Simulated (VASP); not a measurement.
OSZICAR of a VASP run on W:

File OSZICAR:
```
       N       E                     dE             d eps       ncg     rms          rms(c)
DAV:   1     0.128433183417E+05    0.12843E+05   -0.42489E+05  4328   0.169E+03
DAV:   2     0.155074633300E+03   -0.12688E+05   -0.12354E+05  4296   0.608E+02
DAV:   3    -0.875466648818E+03   -0.10305E+04   -0.95020E+03  4756   0.161E+02
DAV:   4    -0.942907580110E+03   -0.67441E+02   -0.64957E+02  5184   0.322E+01
DAV:   5    -0.945608852087E+03   -0.27013E+01   -0.26773E+01  5216   0.588E+00    0.176E+02
DAV:   6    -0.911896959478E+03    0.33712E+02   -0.45969E+01  4952   0.129E+01    0.705E+01
DAV:   7    -0.903053589572E+03    0.88434E+01   -0.25468E+01  4912   0.865E+00    0.420E+00
DAV:   8    -0.902750617442E+03    0.30297E+00   -0.63915E-01  5152   0.164E+00    0.166E+00
DAV:   9    -0.902722019938E+03    0.28598E-01   -0.41678E-02  5128   0.310E-01    0.324E-01
DAV:  10    -0.902722283786E+03   -0.26385E-03   -0.12775E-03  5384   0.599E-02    0.190E-01
DAV:  11    -0.902722228089E+03    0.55698E-04   -0.23047E-04  5136   0.218E-02    0.117E-02
DAV:  12    -0.902722228601E+03   -0.51218E-06   -0.58938E-06  5016   0.347E-03    0.467E-03
DAV:  13    -0.902722228661E+03   -0.60507E-07   -0.15872E-07  3416   0.530E-04
   1 F= -.90272223E+03 E0= -.90272024E+03  d E =-.597422E-02
 Found     1 degrees of freedom:
       N       E                     dE             d eps       ncg     rms          rms(c)
DAV:   1    -0.902710250712E+03    0.11978E-01   -0.70003E-01  6919   0.305E+00    0.220E-01
DAV:   2    -0.902720196651E+03   -0.99459E-02   -0.10983E-01  7118   0.514E-01    0.136E-01
DAV:   3    -0.902720219032E+03   -0.22381E-04   -0.21288E-03  8008   0.787E-02    0.828E-02
DAV:   4    -0.902720184822E+03    0.34210E-04   -0.33352E-04  7543   0.483E-02    0.291E-02
DAV:   5    -0.902720169540E+03    0.15282E-04   -0.91185E-05  7728   0.376E-02    0.101E-02
DAV:   6    -0.902720168826E+03    0.71354E-06   -0.14571E-05  7800   0.778E-03    0.651E-03
DAV:   7    -0.902720168411E+03    0.41575E-06   -0.19278E-06  7472   0.431E-03    0.339E-03
DAV:   8    -0.902720168358E+03    0.52300E-07   -0.79516E-07  7104   0.255E-03
   2 F= -.90272017E+03 E0= -.90271817E+03  d E =-.599229E-02
       N       E                     dE             d eps       ncg     rms          rms(c)
DAV:   1    -0.902689732187E+03    0.30436E-01   -0.21772E+00  6870   0.442E+00    0.406E-01
DAV:   2    -0.902720184066E+03   -0.30452E-01   -0.33593E-01  6589   0.910E-01    0.248E-01
DAV:   3    -0.902720302507E+03   -0.11844E-03   -0.65879E-03  8008   0.156E-01    0.151E-01
DAV:   4    -0.902720233065E+03    0.69442E-04   -0.10766E-03  7710   0.979E-02    0.633E-02
DAV:   5    -0.902720173589E+03    0.59476E-04   -0.32243E-04  7744   0.690E-02    0.180E-02
DAV:   6    -0.902720170344E+03    0.32448E-05   -0.59550E-05  8104   0.175E-02    0.124E-02
DAV:   7    -0.902720168508E+03    0.18362E-05   -0.11061E-05  7672   0.107E-02    0.636E-03
DAV:   8    -0.902720168381E+03    0.12692E-06   -0.22878E-06  7560   0.441E-03    0.260E-03
DAV:   9    -0.902720168342E+03    0.38795E-07   -0.67353E-07  7304   0.267E-03
   3 F= -.90272017E+03 E0= -.90271817E+03  d E =-.599213E-02
```

Which electronic solver shows in the log?

It is blocked Davidson (ALGO = Normal, or the opening steps of other solvers). The INCAR had ALGO = Normal.

Can the final energy be trusted as converged?

The calculation finished and met its thresholds. It stopped with EDIFF = 1E-7, NELM = 100 (LDA (Ceperley-Alder, Perdew-Zunger), plane waves, VASP's LDA PAW potentials (set 64)).

The cell is a supercell, built from W (bcc).
